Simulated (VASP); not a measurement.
Consider the following cell. It is already compressed, with a pressure of about 20 GPa at the level of theory below.

```
Os
1.0
    1.34510    -2.32979     0.00000
    1.34510     2.32979     0.00000
    0.00000     0.00000     4.25983
Os
2
Direct
  0.33333   0.66667   0.25000
  0.66667   0.33333   0.75000
```

Level of theory: PBEsol GGA, VASP's PBE PAW potentials (set 64) (plane waves; VASP). Run with 500 eV cut-off, 15×15×9 Γ-centred mesh, first-order Methfessel-Paxton smearing of 0.10 eV, potentials Os.

Task: The ions, cell shape and volume at an external pressure of 30.0 GPa are relaxed. What does this cell relax into?

Result: 
```
Os
1.0
    1.33657    -2.31500     0.00000
    1.33657     2.31500     0.00000
    0.00000     0.00000     4.23638
Os
2
Direct
  0.33333   0.66667   0.25000
  0.66667   0.33333   0.75000
```
Space group P6_3/mmc (194), at a tolerance of 0.03 Å.

Task: How do energy and volume change from the first to the last step?

Result: The energy (σ→0) changes by +37.6 meV/atom and the volume by -1.8 %, in 7 ionic steps.

The compound is Os in the hcp structure. This run takes it from about 20 GPa to an external pressure of 30 GPa, so the changes in energy and volume aren't counted from the zero-pressure cell. Symmetry was kept, so distortions that lower it aren't found.
